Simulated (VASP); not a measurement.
These are PBE GGA, VASP's PBE PAW potentials (set 64) (plane waves; VASP) values and carry that method's errors.

The input files of a VASP run:

**POSCAR**
```
Sn32S64
1
   14.7921568608     0.0000000000     0.0000000000
   -7.3960784300    12.8103844272     0.0000000000
    0.0000000000     0.0000000000    13.5410740028
Sn S
32 64
Direct
  0.0000000000   0.0000000000   0.0000000000
  0.0000000000   0.0000000000   0.5000000000
  0.0000000000   0.2500000000   0.0000000000
  0.0000000000   0.2500000000   0.5000000000
  0.0000000000   0.5000000000   0.0000000000
  0.0000000000   0.5000000000   0.5000000000
  0.0000000000   0.7500000000   0.0000000000
  0.0000000000   0.7500000000   0.5000000000
  0.2500000000   0.0000000000   0.0000000000
  0.2500000000   0.0000000000   0.5000000000
  0.2500000000   0.2500000000   0.0000000000
  0.2500000000   0.2500000000   0.5000000000
  0.2500000000   0.5000000000   0.0000000000
  0.2500000000   0.5000000000   0.5000000000
  0.2500000000   0.7500000000   0.0000000000
  0.2500000000   0.7500000000   0.5000000000
  0.5000000000   0.0000000000   0.0000000000
  0.5000000000   0.0000000000   0.5000000000
  0.5000000000   0.2500000000   0.0000000000
  0.5000000000   0.2500000000   0.5000000000
  0.5000000000   0.5000000000   0.0000000000
  0.5000000000   0.5000000000   0.5000000000
  0.5000000000   0.7500000000   0.0000000000
  0.5000000000   0.7500000000   0.5000000000
  0.7500000000   0.0000000000   0.0000000000
  0.7500000000   0.0000000000   0.5000000000
  0.7500000000   0.2500000000   0.0000000000
  0.7500000000   0.2500000000   0.5000000000
  0.7500000000   0.5000000000   0.0000000000
  0.7500000000   0.5000000000   0.5000000000
  0.7500000000   0.7500000000   0.0000000000
  0.7500000000   0.7500000000   0.5000000000
  0.0833330000   0.1666670000   0.1173250000
  0.1666670000   0.0833330000   0.3826750000
  0.0833330000   0.1666670000   0.6173250000
  0.1666670000   0.0833330000   0.8826750000
  0.0833330000   0.4166670000   0.1173250000
  0.1666670000   0.3333330000   0.3826750000
  0.0833330000   0.4166670000   0.6173250000
  0.1666670000   0.3333330000   0.8826750000
  0.0833330000   0.6666670000   0.1173250000
  0.1666670000   0.5833330000   0.3826750000
  0.0833330000   0.6666670000   0.6173250000
  0.1666670000   0.5833330000   0.8826750000
  0.0833330000   0.9166670000   0.1173250000
  0.1666670000   0.8333330000   0.3826750000
  0.0833330000   0.9166670000   0.6173250000
  0.1666670000   0.8333330000   0.8826750000
  0.3333330000   0.1666670000   0.1173250000
  0.4166670000   0.0833330000   0.3826750000
  0.3333330000   0.1666670000   0.6173250000
  0.4166670000   0.0833330000   0.8826750000
  0.3333330000   0.4166670000   0.1173250000
  0.4166670000   0.3333330000   0.3826750000
  0.3333330000   0.4166670000   0.6173250000
  0.4166670000   0.3333330000   0.8826750000
  0.3333330000   0.6666670000   0.1173250000
  0.4166670000   0.5833330000   0.3826750000
  0.3333330000   0.6666670000   0.6173250000
  0.4166670000   0.5833330000   0.8826750000
  0.3333330000   0.9166670000   0.1173250000
  0.4166670000   0.8333330000   0.3826750000
  0.3333330000   0.9166670000   0.6173250000
  0.4166670000   0.8333330000   0.8826750000
  0.5833330000   0.1666670000   0.1173250000
  0.6666670000   0.0833330000   0.3826750000
  0.5833330000   0.1666670000   0.6173250000
  0.6666670000   0.0833330000   0.8826750000
  0.5833330000   0.4166670000   0.1173250000
  0.6666670000   0.3333330000   0.3826750000
  0.5833330000   0.4166670000   0.6173250000
  0.6666670000   0.3333330000   0.8826750000
  0.5833330000   0.6666670000   0.1173250000
  0.6666670000   0.5833330000   0.3826750000
  0.5833330000   0.6666670000   0.6173250000
  0.6666670000   0.5833330000   0.8826750000
  0.5833330000   0.9166670000   0.1173250000
  0.6666670000   0.8333330000   0.3826750000
  0.5833330000   0.9166670000   0.6173250000
  0.6666670000   0.8333330000   0.8826750000
  0.8333330000   0.1666670000   0.1173250000
  0.9166670000   0.0833330000   0.3826750000
  0.8333330000   0.1666670000   0.6173250000
  0.9166670000   0.0833330000   0.8826750000
  0.8333330000   0.4166670000   0.1173250000
  0.9166670000   0.3333330000   0.3826750000
  0.8333330000   0.4166670000   0.6173250000
  0.9166670000   0.3333330000   0.8826750000
  0.8333330000   0.6666670000   0.1173250000
  0.9166670000   0.5833330000   0.3826750000
  0.8333330000   0.6666670000   0.6173250000
  0.9166670000   0.5833330000   0.8826750000
  0.8333330000   0.9166670000   0.1173250000
  0.9166670000   0.8333330000   0.3826750000
  0.8333330000   0.9166670000   0.6173250000
  0.9166670000   0.8333330000   0.8826750000
```

KPOINTS:
```
K-points
0
G
1 1 1
0 0 0
```

INCAR:
```
SYSTEM = Sn32S64
PREC = Normal; ENCUT = 400; LREAL = Auto
LASPH = T; SYMPREC = 1E-4
EDIFF = 1E-5; NELM = 100; NELMIN = 4
ALGO = Fast; LMAXMIX = 4
ISMEAR = 0; SIGMA = 0.05
GGA = PE
IBRION = 2; NSW = 20; ISIF = 2
EDIFFG = -0.03
LWAVE = T; LCHARG = F
```

POTCAR, in this order: Sn S (PBE.64 set). Program: vasp_gam.

The resulting files:

**OSZICAR**
```
       N       E                     dE             d eps       ncg     rms          rms(c)
DAV:   1     0.401748872136E+04    0.40175E+04   -0.19701E+05   616   0.119E+03
DAV:   2     0.125656289978E+03   -0.38918E+04   -0.37554E+04   904   0.242E+02
DAV:   3    -0.408908364482E+03   -0.53456E+03   -0.51534E+03   712   0.968E+01
DAV:   4    -0.434406698654E+03   -0.25498E+02   -0.25269E+02   776   0.227E+01
DAV:   5    -0.435262263925E+03   -0.85557E+00   -0.85393E+00   784   0.418E+00    0.416E+01
RMM:   6    -0.418763436370E+03    0.16499E+02   -0.35953E+01   616   0.595E+00    0.265E+01
RMM:   7    -0.418905834684E+03   -0.14240E+00   -0.33757E+01   620   0.550E+00    0.954E+00
RMM:   8    -0.417873119168E+03    0.10327E+01   -0.77253E+00   622   0.326E+00    0.145E+00
RMM:   9    -0.417801436977E+03    0.71682E-01   -0.56142E-01   619   0.127E+00    0.608E-01
RMM:  10    -0.417816072048E+03   -0.14635E-01   -0.18091E-01   686   0.557E-01    0.481E-01
RMM:  11    -0.417817466162E+03   -0.13941E-02   -0.66270E-02   630   0.333E-01    0.321E-01
RMM:  12    -0.417814942409E+03    0.25238E-02   -0.11354E-02   624   0.162E-01    0.109E-01
RMM:  13    -0.417815687207E+03   -0.74480E-03   -0.47339E-03   679   0.857E-02    0.134E-01
RMM:  14    -0.417815329547E+03    0.35766E-03   -0.21216E-03   642   0.532E-02    0.611E-02
RMM:  15    -0.417815378903E+03   -0.49356E-04   -0.46248E-04   708   0.269E-02    0.794E-02
RMM:  16    -0.417815357338E+03    0.21565E-04   -0.12173E-04   602   0.156E-02    0.118E-02
RMM:  17    -0.417815362862E+03   -0.55240E-05   -0.37684E-05   438   0.782E-03
   1 F= -.41781536E+03 E0= -.41781536E+03  d E =-.417815E+03
       N       E                     dE             d eps       ncg     rms          rms(c)
DAV:   1    -0.419656842502E+03   -0.18415E+01   -0.19220E+02   688   0.179E+01    0.117E+01
RMM:   2    -0.420480203781E+03   -0.82336E+00   -0.10117E+01   616   0.512E+00    0.118E+00
RMM:   3    -0.420694194171E+03   -0.21399E+00   -0.21619E+00   661   0.240E+00    0.247E+00
RMM:   4    -0.420712594424E+03   -0.18400E-01   -0.35688E-01   702   0.978E-01    0.257E+00
RMM:   5    -0.420695512494E+03    0.17082E-01   -0.38692E-02   645   0.323E-01    0.205E+00
RMM:   6    -0.420721200661E+03   -0.25688E-01   -0.64874E-01   790   0.726E-01    0.915E-01
RMM:   7    -0.420722387277E+03   -0.11866E-02   -0.14565E-02   623   0.232E-01    0.120E+00
RMM:   8    -0.420676082902E+03    0.46304E-01   -0.23032E-01   799   0.420E-01    0.734E-01
RMM:   9    -0.420679206052E+03   -0.31231E-02   -0.23515E-02   712   0.186E-01    0.434E-01
RMM:  10    -0.420676540558E+03    0.26655E-02   -0.10342E-02   616   0.109E-01    0.317E-01
RMM:  11    -0.420677383483E+03   -0.84292E-03   -0.91294E-03   616   0.935E-02    0.189E-01
RMM:  12    -0.420676996746E+03    0.38674E-03   -0.73034E-04   617   0.455E-02    0.704E-02
RMM:  13    -0.420677065404E+03   -0.68658E-04   -0.10468E-04   548   0.162E-02    0.794E-02
RMM:  14    -0.420676928227E+03    0.13718E-03   -0.70812E-05   533   0.980E-03    0.664E-02
RMM:  15    -0.420676771748E+03    0.15648E-03   -0.63629E-04   783   0.219E-02    0.248E-02
RMM:  16    -0.420676771446E+03    0.30142E-06   -0.16850E-05   360   0.744E-03
   2 F= -.42067677E+03 E0= -.42067677E+03  d E =-.286141E+01
       N       E                     dE             d eps       ncg     rms          rms(c)
DAV:   1    -0.412949221201E+03    0.77276E+01   -0.12908E+03   664   0.467E+01    0.491E+01
RMM:   2    -0.418778891380E+03   -0.58297E+01   -0.70840E+01   616   0.137E+01    0.272E+00
RMM:   3    -0.420285231129E+03   -0.15063E+01   -0.15246E+01   647   0.637E+00    0.112E+01
RMM:   4    -0.420402540839E+03   -0.11731E+00   -0.23826E+00   719   0.267E+00    0.112E+01
RMM:   5    -0.420223757022E+03    0.17878E+00   -0.33424E-01   621   0.983E-01    0.835E+00
RMM:   6    -0.420362985328E+03   -0.13923E+00   -0.32072E+00   761   0.173E+00    0.329E+00
RMM:   7    -0.420251701004E+03    0.11128E+00   -0.12769E-01   616   0.590E-01    0.241E+00
RMM:   8    -0.420142307461E+03    0.10939E+00   -0.83349E-01   760   0.818E-01    0.140E+00
RMM:   9    -0.420142706644E+03   -0.39918E-03   -0.23294E-02   616   0.295E-01    0.879E-01
RMM:  10    -0.420144675371E+03   -0.19687E-02   -0.14907E-02   647   0.171E-01    0.486E-01
RMM:  11    -0.420143300243E+03    0.13751E-02   -0.22820E-03   622   0.830E-02    0.969E-02
RMM:  12    -0.420142994318E+03    0.30592E-03   -0.54068E-03   616   0.785E-02    0.149E-01
RMM:  13    -0.420142951709E+03    0.42609E-04   -0.45206E-04   623   0.388E-02    0.372E-02
RMM:  14    -0.420142956128E+03   -0.44184E-05   -0.68503E-05   545   0.154E-02
   3 F= -.42014296E+03 E0= -.42014296E+03  d E =-.232759E+01
       N       E                     dE             d eps       ncg     rms          rms(c)
DAV:   1    -0.419773929141E+03    0.36902E+00   -0.40740E+02   648   0.266E+01    0.136E+01
RMM:   2    -0.421541661039E+03   -0.17677E+01   -0.22001E+01   617   0.754E+00    0.263E+00
RMM:   3    -0.422032627654E+03   -0.49097E+00   -0.48987E+00   668   0.362E+00    0.516E+00
RMM:   4    -0.421991978219E+03    0.40649E-01   -0.50592E-01   628   0.144E+00    0.432E+00
RMM:   5    -0.422022086186E+03   -0.30108E-01   -0.75317E-01   616   0.104E+00    0.132E+00
RMM:   6    -0.421982325517E+03    0.39761E-01   -0.81892E-02   618   0.513E-01    0.803E-01
RMM:   7    -0.421982056701E+03    0.26882E-03   -0.20378E-01   616   0.473E-01    0.739E-01
RMM:   8    -0.421975090485E+03    0.69662E-02   -0.34711E-02   616   0.272E-01    0.404E-01
RMM:   9    -0.421975506908E+03   -0.41642E-03   -0.21511E-03   630   0.940E-02    0.418E-01
RMM:  10    -0.421975602177E+03   -0.95268E-04   -0.80842E-04   675   0.480E-02    0.362E-01
RMM:  11    -0.421975374915E+03    0.22726E-03   -0.91192E-04   616   0.342E-02    0.214E-01
RMM:  12    -0.421975407973E+03   -0.33058E-04   -0.38622E-04   664   0.253E-02    0.803E-02
RMM:  13    -0.421975398569E+03    0.94031E-05   -0.27270E-05   394   0.100E-02
   4 F= -.42197540E+03 E0= -.42197540E+03  d E =-.416004E+01
```

### OUTCAR
```
------------------------ aborting loop because EDIFF is reached ----------------------------------------
  FORCE on cell =-STRESS in cart. coord.  units (eV):
  Direction    XX          YY          ZZ          XY          YZ          ZX
  --------------------------------------------------------------------------------------
  Total        8.2489308      8.2489318     -0.8651995      0.0000000      0.0000000      0.0000000
  in kB        5.1506432      5.1506438     -0.5402317      0.0000000      0.0000000      0.0000000
  external PRESSURE =       3.2536851 kB  Pullay stress =       0.0000000 kB
  volume of cell :     2565.94
      direct lattice vectors                 reciprocal lattice vectors
    14.792156861  0.000000000  0.000000000     0.067603393  0.039030835  0.000000000
    -7.396078430 12.810384427  0.000000000     0.000000000  0.078061670  0.000000000
     0.000000000  0.000000000 13.541074003     0.000000000  0.000000000  0.073849386
  FREE ENERGIE OF THE ION-ELECTRON SYSTEM (eV)
  ---------------------------------------------------
  free  energy   TOTEN  =      -421.9753985694 eV

  energy  without entropy=     -421.9753985694  energy(sigma->0) =     -421.97539857

 reached required accuracy - stopping structural energy minimisation
```
(Selected blocks of OUTCAR.)

### CONTCAR
```
Sn32S64
   1.00000000000000
    14.7921568608000005    0.0000000000000000    0.0000000000000000
    -7.3960784300000002   12.8103844272000007    0.0000000000000000
     0.0000000000000000    0.0000000000000000   13.5410740028000003
  Sn              S
    32    64
Direct
     0.0000000000000000    0.0000000000000000    0.0000000000000000
     0.0000000000000000    0.0000000000000000    0.5000000000000000
     0.0000000000000000    0.2500000000000000    0.0000000000000000
     0.0000000000000000    0.2500000000000000    0.5000000000000000
     0.0000000000000000    0.5000000000000000    0.0000000000000000
     0.0000000000000000    0.5000000000000000    0.5000000000000000
     0.0000000000000000    0.7500000000000000    0.0000000000000000
     0.0000000000000000    0.7500000000000000    0.5000000000000000
     0.2500000000000000    0.0000000000000000    0.0000000000000000
     0.2500000000000000    0.0000000000000000    0.5000000000000000
     0.2500000000000000    0.2500000000000000    0.0000000000000000
     0.2500000000000000    0.2500000000000000    0.5000000000000000
     0.2500000000000000    0.5000000000000000    0.0000000000000000
     0.2500000000000000    0.5000000000000000    0.5000000000000000
     0.2500000000000000    0.7500000000000000    0.0000000000000000
     0.2500000000000000    0.7500000000000000    0.5000000000000000
     0.5000000000000000    0.0000000000000000    0.0000000000000000
     0.5000000000000000    0.0000000000000000    0.5000000000000000
     0.5000000000000000    0.2500000000000000    0.0000000000000000
     0.5000000000000000    0.2500000000000000    0.5000000000000000
     0.5000000000000000    0.5000000000000000    0.0000000000000000
     0.5000000000000000    0.5000000000000000    0.5000000000000000
     0.5000000000000000    0.7500000000000000    0.0000000000000000
     0.5000000000000000    0.7500000000000000    0.5000000000000000
     0.7500000000000000    0.0000000000000000    0.0000000000000000
     0.7500000000000000    0.0000000000000000    0.5000000000000000
     0.7500000000000000    0.2500000000000000    0.0000000000000000
     0.7500000000000000    0.2500000000000000    0.5000000000000000
     0.7500000000000000    0.5000000000000000    0.0000000000000000
     0.7500000000000000    0.5000000000000000    0.5000000000000000
     0.7500000000000000    0.7500000000000000    0.0000000000000000
     0.7500000000000000    0.7500000000000000    0.5000000000000000
     0.0833330000000032    0.1666669999999968    0.1090590941102074
     0.1666669999999968    0.0833330000000032    0.3909409058897926
     0.0833330000000032    0.1666669999999968    0.6090590941102073
     0.1666669999999968    0.0833330000000032    0.8909409058897927
     0.0833330000000032    0.4166669999999968    0.1090590941102074
     0.1666669999999968    0.3333330000000032    0.3909409058897926
     0.0833330000000032    0.4166669999999968    0.6090590941102073
     0.1666669999999968    0.3333330000000032    0.8909409058897927
     0.0833330000000032    0.6666669999999968    0.1090590941102074
     0.1666669999999968    0.5833330000000032    0.3909409058897926
     0.0833330000000032    0.6666669999999968    0.6090590941102073
     0.1666669999999968    0.5833330000000032    0.8909409058897927
     0.0833330000000032    0.9166669999999968    0.1090590941102074
     0.1666669999999968    0.8333330000000032    0.3909409058897926
     0.0833330000000032    0.9166669999999968    0.6090590941102073
     0.1666669999999968    0.8333330000000032    0.8909409058897927
     0.3333330000000032    0.1666669999999968    0.1090590941102074
     0.4166669999999968    0.0833330000000032    0.3909409058897926
     0.3333330000000032    0.1666669999999968    0.6090590941102073
     0.4166669999999968    0.0833330000000032    0.8909409058897927
     0.3333330000000032    0.4166669999999968    0.1090590941102074
     0.4166669999999968    0.3333330000000032    0.3909409058897926
     0.3333330000000032    0.4166669999999968    0.6090590941102073
     0.4166669999999968    0.3333330000000032    0.8909409058897927
     0.3333330000000032    0.6666669999999968    0.1090590941102074
     0.4166669999999968    0.5833330000000032    0.3909409058897926
     0.3333330000000032    0.6666669999999968    0.6090590941102073
     0.4166669999999968    0.5833330000000032    0.8909409058897927
     0.3333330000000032    0.9166669999999968    0.1090590941102074
     0.4166669999999968    0.8333330000000032    0.3909409058897926
     0.3333330000000032    0.9166669999999968    0.6090590941102073
     0.4166669999999968    0.8333330000000032    0.8909409058897927
     0.5833330000000032    0.1666669999999968    0.1090590941102074
     0.6666669999999968    0.0833330000000032    0.3909409058897926
     0.5833330000000032    0.1666669999999968    0.6090590941102073
     0.6666669999999968    0.0833330000000032    0.8909409058897927
     0.5833330000000032    0.4166669999999968    0.1090590941102074
     0.6666669999999968    0.3333330000000032    0.3909409058897926
     0.5833330000000032    0.4166669999999968    0.6090590941102073
     0.6666669999999968    0.3333330000000032    0.8909409058897927
     0.5833330000000032    0.6666669999999968    0.1090590941102074
     0.6666669999999968    0.5833330000000032    0.3909409058897926
     0.5833330000000032    0.6666669999999968    0.6090590941102073
     0.6666669999999968    0.5833330000000032    0.8909409058897927
     0.5833330000000032    0.9166669999999968    0.1090590941102074
     0.6666669999999968    0.8333330000000032    0.3909409058897926
     0.5833330000000032    0.9166669999999968    0.6090590941102073
     0.6666669999999968    0.8333330000000032    0.8909409058897927
     0.8333330000000032    0.1666669999999968    0.1090590941102074
     0.9166669999999968    0.0833330000000032    0.3909409058897926
     0.8333330000000032    0.1666669999999968    0.6090590941102073
     0.9166669999999968    0.0833330000000032    0.8909409058897927
     0.8333330000000032    0.4166669999999968    0.1090590941102074
     0.9166669999999968    0.3333330000000032    0.3909409058897926
     0.8333330000000032    0.4166669999999968    0.6090590941102073
     0.9166669999999968    0.3333330000000032    0.8909409058897927
     0.8333330000000032    0.6666669999999968    0.1090590941102074
     0.9166669999999968    0.5833330000000032    0.3909409058897926
     0.8333330000000032    0.6666669999999968    0.6090590941102073
     0.9166669999999968    0.5833330000000032    0.8909409058897927
     0.8333330000000032    0.9166669999999968    0.1090590941102074
     0.9166669999999968    0.8333330000000032    0.3909409058897926
     0.8333330000000032    0.9166669999999968    0.6090590941102073
     0.9166669999999968    0.8333330000000032    0.8909409058897927
```

The supercell is sampled at Γ alone, which is coarse: total energies, pressure and levels can be off, energies of defects by several tenths of an eV.

The cell is a supercell, built from a database entry that may be metastable or hypothetical.
